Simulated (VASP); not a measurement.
# BCl (P6/mmm) in VASP: a series of runs

BCl is run at these levels: PBE; tasks: single point, relaxation of cell and atoms.

Everything below comes from runs of VASP 6.6.1. Logs are shortened: lines on timing, memory, paths and dates and some standing lists are left out, and cuts for length are marked.

**1. The cell of the first run**

The structure is hexagonal, space group P6/mmm (No. 191). The conventional cell has a = 3.154 Å, b = 3.154 Å, c = 3.930 Å, α = 90.00°, β = 90.00°, γ = 120.00°. B (site symmetry 6/mmm) has 2 Cl at 1.97 Å within 2.6 Å. Within 2.6 Å of Cl (site symmetry 6/mmm) lie 2 B at 1.97 Å.

The cell was generated, and may not be a known phase.

**2. Single point, PBE**

File INCAR:

```
SYSTEM = BCl
  PREC = Accurate
  ENCUT = 500
  EDIFF = 1E-6
  ISMEAR = 0
  SIGMA = 0.1
  LREAL = .False.
  LASPH = .True.
  NELM = 120
  ALGO = Normal
  ISIF = 2
  LWAVE = .False.
  LCHARG = .False.
  GGA = PE
  NBANDS = 12
  GGA_COMPAT = .False.
```

File KPOINTS:

```
regular mesh
0
Gamma
  6 6 4
  0 0 0
```

File POSCAR:

```
BCl
1.0
    3.1544014683     -0.0000000027      0.0000000000
   -1.5772007318      2.7317918066      0.0000000000
    0.0000000000      0.0000000000      3.9302304377
B Cl
1 1
Direct
    0.0000000000      0.0000000000      0.0000000000
    0.0000000000      0.0000000000      0.5000000000
```

Potentials or basis: VASP PAW PBE potentials, release 64 (B, Cl).

Run with:

```bash
$ cat potpaw_PBE.64/B/POTCAR potpaw_PBE.64/Cl/POTCAR > POTCAR
$ mpirun -np 1 vasp_std > vasp.out
```

OUTCAR:

```text
SYSTEM = BCl
   PREC = Accurate
   ENCUT = 500
   EDIFF = 1E-6
   ISMEAR = 0
   LREAL = .False.
   LASPH = .True.
   NELM = 120
   ISIF = 2
   GGA = PE

 ion  position               nearest neighbor table
   1  0.000  0.000  0.000-   2 1.97   2 1.97
   2  0.000  0.000  0.500-   1 1.97   1 1.97

  LATTYP: Found a hexagonal cell.
 ALAT       =     3.1544014683
 C/A-ratio  =     1.2459512453

  Lattice vectors:

 A1 = (   3.1544014683,  -0.0000000027,   0.0000000000)
 A2 = (  -1.5772007318,   2.7317918066,   0.0000000000)
 A3 = (   0.0000000000,   0.0000000000,   3.9302304377)

Analysis of symmetry for initial positions (statically):
=====================================================================
 Subroutine PRICEL returns:
 Original cell was already a primitive cell.

 Routine SETGRP: Setting up the symmetry group for a
 hexagonal supercell.

 Subroutine GETGRP returns: Found 24 space group operations
 (whereof 24 operations were pure point group operations)
 out of a pool of 24 trial point group operations.

The static configuration has the point symmetry D_6h.

Analysis of symmetry for dynamics (positions and initial velocities):
=====================================================================
 Subroutine PRICEL returns:
 Original cell was already a primitive cell.

 Routine SETGRP: Setting up the symmetry group for a
 hexagonal supercell.

 Subroutine GETGRP returns: Found 24 space group operations
 (whereof 24 operations were pure point group operations)
 out of a pool of 24 trial point group operations.

The dynamic configuration has the point symmetry D_6h.

 Subroutine INISYM returns: Found 24 space group operations
 (whereof 24 operations are pure point group operations),
 and found     1 'primitive' translations

----------------------------------------------------------------------------------------

                                     Primitive cell

  volume of cell :      33.8675

  direct lattice vectors                    reciprocal lattice vectors
     3.154401468 -0.000000003  0.000000000     0.317017352  0.183030053  0.000000000
    -1.577200732  2.731791807  0.000000000     0.000000000  0.366060107  0.000000000
     0.000000000  0.000000000  3.930230438     0.000000000  0.000000000  0.254438007

  length of vectors
     3.154401468  3.154401468  3.930230438     0.366060107  0.366060107  0.254438007

  position of ions in fractional coordinates (direct lattice)
     0.000000000  0.000000000  0.000000000
     0.000000000  0.000000000  0.500000000

  ion indices of the primitive-cell ions
   primitive index   ion index
                 1           1
                 2           2

----------------------------------------------------------------------------------------

 KPOINTS: regular mesh

Automatic generation of k-mesh.
 Grid dimensions read from file:
 generate k-points for:    6    6    4

 Generating k-lattice:

  Cartesian coordinates                     Fractional coordinates (reciprocal lattice)
     0.052836225  0.030505009  0.000000000     0.166666667  0.000000000  0.000000000
     0.000000000  0.061010018  0.000000000    -0.000000000  0.166666667  0.000000000
     0.000000000  0.000000000  0.063609502     0.000000000  0.000000000  0.250000000

  Length of vectors
     0.061010018  0.061010018  0.063609502

  Shift w.r.t. Gamma in fractional coordinates (k-lattice)
     0.000000000  0.000000000  0.000000000

 Subroutine IBZKPT returns following result:
 ===========================================

 Found     21 irreducible k-points:

 Following reciprocal coordinates:
            Coordinates               Weight
  0.000000  0.000000  0.000000      1.000000
  0.166667 -0.000000  0.000000      6.000000
  0.333333 -0.000000  0.000000      6.000000
  0.500000 -0.000000  0.000000      3.000000
  0.166667  0.166667  0.000000      6.000000
  0.333333  0.166667  0.000000     12.000000
[... 13 lines left out ...]
  0.333333  0.166667  0.500000     12.000000
  0.333333  0.333333  0.500000      2.000000
   k-points           NKPTS =     21   k-points in BZ     NKDIM =     21   number of bands    NBANDS=     12
   number of dos      NEDOS =    301   number of ions     NIONS =      2
   total plane-waves  NPLWV =  17280
   dimension x,y,z NGX =    24 NGY =   24 NGZ =   30
   dimension x,y,z NGXF=    48 NGYF=   48 NGZF=   60
   ions per type =               1   1
   NGX,Y,Z   is equivalent  to a cutoff of  12.65, 12.65, 12.69 a.u.
   NGXF,Y,Z  is equivalent  to a cutoff of  25.30, 25.30, 25.38 a.u.
 SYSTEM =  BCl
   PREC   = accura    normal or accurate (medium, high low for compatibility)
   ISTART =      0    job   : 0-new  1-cont  2-samecut
   ICHARG =      2    charge: 1-file 2-atom 10-const
   ISPIN  =      1    spin polarized calculation?
   LNONCOLLINEAR =      F non collinear calculations
   LSORBIT =      F    spin-orbit coupling
   LASPH  =      T    aspherical Exc in radial PAW
   ENCUT  =  500.0 eV  36.75 Ry    6.06 a.u.   5.75  5.75  7.17*2*pi/ulx,y,z
   NELM   =    120;   NELMIN=  2; NELMDL= -5     # of ELM steps
   EDIFF  = 0.1E-05   stopping-criterion for ELM
   LREAL  =      F    real-space projection
   EDIFFG = 0.1E-04   stopping-criterion for IOM
   NSW    =      0    number of steps for IOM
   IBRION =     -1    ionic relax: 0-MD 1-quasi-New 2-CG
   NFREE  =      0    steps in history (QN), initial steepest desc. (CG)
   ISIF   =      2    stress and relaxation
   ISYM   =      2    0-nonsym 1-usesym 2-fastsym
   POTIM  = 0.5000    time-step for ionic-motion
   TEBEG  =    0.0;   TEEND  =   0.0 temperature during run
   PSTRESS=    0.0 pullay stress
   NELECT =      10.0000    total number of electrons
   NUPDOWN=      -1.0000    fix difference up-down
   EMIN   =  10.00;   EMAX   =-10.00  energy-range for DOS
   EFERMI =   0.00;   METHOD = LEGACY
   ISMEAR =     0;   SIGMA  =   0.10  broadening in eV -4-tet -1-fermi 0-gaus
   EFERMI_NEDOS =   21; number of points for ismear=-14 and -15
   IALGO  =     38    algorithm
   IMIX   =      4    mixing-type and parameters
     AMIX     =   0.40;   BMIX     =  1.00
     AMIX_MAG =   1.60;   BMIX_MAG =  1.00
  volume/ion in A,a.u.               =      16.93       114.27
  Fermi-wavevector in a.u.,A,eV,Ry     =   1.090136  2.060058 16.169113  1.188396
  Thomas-Fermi vector in A             =   2.226354
   LORBIT       =      0    0 simple, 1 ext, 2 COOP (PROOUT), +10 PAW based schemes
   GGA     = PE    functional components
   LHFCALC =     F    Hartree Fock is set to
   AEXX    =    0.0000 exact exchange contribution
   IVDW    =     0    specifies the selected vdW correction
   LEPSILON=     F    determine dielectric tensor
   LRPA    =     F    only Hartree local field effects (RPA)
 non-spin polarized calculation
 Gauss-broadening in eV      SIGMA  =   0.10
  energy-cutoff  :      500.00
  volume of cell :       33.87
 maximum number of plane-waves:       880
 NGX is ok and might be reduce to    24
   NGX = 11   NGY = 11   NGZ = 15

 number of electron      10.0000000 magnetization

 Free energy of the ion-electron system (eV)
  ---------------------------------------------------
  ext. energy  EPLUGINS =         0.00000000
  ---------------------------------------------------
  free energy    TOTEN  =        -5.67522655 eV

  energy without entropy =       -5.67397798  energy(sigma->0) =       -5.67460226

 E-fermi :   3.4004     XC(G=0):  -9.4833

 val. band max:        3.3526974028   @ k =   0.3333   0.3333   0.2500
 cond. band min:       3.7308904000   @ k =   0.3333   0.1667   0.2500
 fundamental gap:      0.3781929973
 Fermi energy:         3.4003894786

 k-point     1 :       0.0000    0.0000    0.0000
  band No.  band energies     occupation
      1     -14.2536      2.00000
      2      -4.6093      2.00000
      3      -1.2936      2.00000
      4       0.9428      2.00000
      5       0.9428      2.00000
      6       8.6121      0.00000
      7       8.6121      0.00000
      8       9.6883      0.00000
      9      14.5771      0.00000
     10      14.5771      0.00000
     11      15.1386      0.00000
     12      17.0481      0.00000

 k-point     2 :       0.1667   -0.0000    0.0000
  band No.  band energies     occupation
      1     -14.0321      2.00000
      2      -4.4487      2.00000
      3      -1.1463      2.00000
      4      -0.0445      2.00000
      5       0.6882      2.00000
      6       7.5604      0.00000
      7       8.3456      0.00000
      8      10.9966      0.00000
      9      13.4539      0.00000
     10      13.7193      0.00000
     11      15.4279      0.00000
     12      15.7789      0.00000

 k-point     3 :       0.3333   -0.0000    0.0000
  band No.  band energies     occupation
      1     -13.5322      2.00000
      2      -4.1026      2.00000
      3      -2.4043      2.00000
      4       0.2332      2.00000
      5       0.2530      2.00000
      6       5.6040      0.00000
      7       7.8825      0.00000
      8      10.3349      0.00000
      9      11.3500      0.00000
     10      15.5159      0.00000
     11      15.8401      0.00000
     12      16.0861      0.00000
[... 241 lines left out ...]
 k-point    20 :       0.3333    0.1667    0.5000
  band No.  band energies     occupation
      1     -13.0958      2.00000
      2      -5.4666      2.00000
      3      -1.9922      2.00000
      4      -0.1394      2.00000
      5       1.9767      2.00000
      6       4.4934      0.00000
      7       6.9484      0.00000
      8       7.6078      0.00000
      9      12.7195      0.00000
     10      15.9155      0.00000
     11      16.3997      0.00000
     12      17.6497      0.00000

 k-point    21 :       0.3333    0.3333    0.5000
  band No.  band energies     occupation
      1     -12.9645      2.00000
      2      -5.2371      2.00000
      3      -1.4353      2.00000
      4      -1.4353      2.00000
      5       2.7171      2.00000
      6       2.7171      2.00000
      7       7.0541      0.00000
      8       7.8217      0.00000
      9      15.1459      0.00000
     10      15.1459      0.00000
     11      17.6123      0.00000
     12      17.6123      0.00000

------------------------ aborting loop because EDIFF is reached ----------------------------------------

  FORCE on cell =-STRESS in cart. coord.  units (eV):
  Direction    XX          YY          ZZ          XY          YZ          ZX
  --------------------------------------------------------------------------------------
  -------------------------------------------------------------------------------------
  Total       -0.0231007     -0.0231007      0.0732230     -0.0000000     -0.0000000      0.0000000
  in kB       -1.0928334     -1.0928334      3.4639809     -0.0000000     -0.0000000      0.0000000
  external PRESSURE =       0.4261047 kB  Pullay stress =       0.0000000 kB

 VOLUME and BASIS-vectors are now :
 -----------------------------------------------------------------------------
  energy-cutoff  :      500.00
  volume of cell :       33.87
      direct lattice vectors                 reciprocal lattice vectors
     3.154401468 -0.000000003  0.000000000     0.317017352  0.183030053  0.000000000
    -1.577200732  2.731791807  0.000000000     0.000000000  0.366060107  0.000000000
     0.000000000  0.000000000  3.930230438     0.000000000  0.000000000  0.254438007

 POSITION                                       TOTAL-FORCE (eV/Angst)
 -----------------------------------------------------------------------------------
      0.00000      0.00000      0.00000        -0.000000      0.000000      0.000000
      0.00000      0.00000      1.96512         0.000000      0.000000      0.000000
 -----------------------------------------------------------------------------------
    total drift:                               -0.000000      0.000000      0.000000

  FREE ENERGIE OF THE ION-ELECTRON SYSTEM (eV)
  ---------------------------------------------------
  free  energy   TOTEN  =        -5.6752265467 eV

  energy  without entropy=       -5.6739779777  energy(sigma->0) =       -5.67460226
```

Wall time 3.3 s (1 thread of Intel Xeon 8481C, shared host); peak memory 0.14 GiB.

Results:

```yaml
Free_energy: -5.6752 eV
Pressure: 0.0 GPa
Band_gap_on_the_k_mesh: zero (bands 5 and 6 overlap by 2.54 eV)
```

Stress tensor (GPa, compression positive):
```
-0.11  0.00  0.00
 0.00 -0.11  0.00
 0.00  0.00  0.35
```

Caveat: the k points lie up to 0.40 Å⁻¹ apart, too coarse for converged energies and pressures of a metal.

(Continued in part 2 of 2.)

The gap in the log of VASP goes by the Fermi energy; the results here count the filled bands.